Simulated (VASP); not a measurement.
Method: PBEsol GGA, VASP's PBE PAW potentials (set 64) (plane waves; VASP 6.6.1).

The input files of a VASP run:

File KPOINTS:
```
Automatic mesh
0
Gamma
2 4 3
0 0 0
```

### POSCAR
```
GeS
1
   10.7807500000     0.0000000000     0.0000000000
    0.0000000000     3.6031400000     0.0000000000
    0.0000000000     0.0000000000     4.5231300000
Ge S
4 4
Direct
  0.8722500000   0.2500000000   0.3668900000
  0.1277500000   0.7500000000   0.6331100000
  0.6277500000   0.7500000000   0.8668900000
  0.3722500000   0.2500000000   0.1331100000
  0.6548300000   0.2500000000   0.5147900000
  0.3451700000   0.7500000000   0.4852100000
  0.8451700000   0.7500000000   0.0147900000
  0.1548300000   0.2500000000   0.9852100000
```

INCAR:
```
SYSTEM = GeS
PREC = Accurate
ENCUT = 300
EDIFF = 1E-6
NELM = 100
ALGO = Normal
LREAL = .FALSE.
LASPH = .TRUE.
ISMEAR = 0
SIGMA = 0.01
GGA = PS
LMAXMIX = 4
LWAVE = .FALSE.
LCHARG = .FALSE.
ISIF = 2
```

POTCAR, in this order: Ge_d S (PBE.64 set). Program: vasp_std.

Task: What will the output report for the number of irreducible k-points (NKPTS), largest plane-wave count, number of space-group operations, FFT grid (NGX, NGY, NGZ)?

Result: 
The number of irreducible k-points (NKPTS) comes out as 12, the largest plane-wave count comes out as 2093 and the number of space-group operations comes out as 8. The FFT grid (NGX, NGY, NGZ) comes out as 64 × 20 × 28.

The structure comes from a computed database's GeS entry (orthorhombic, Pnma). The cell was not relaxed at this level. The k-mesh is coarse (spacing up to 0.46 per Å, 2π included). The run is one of a series of settings (GGA = PS against the base run), some of them coarse on purpose.
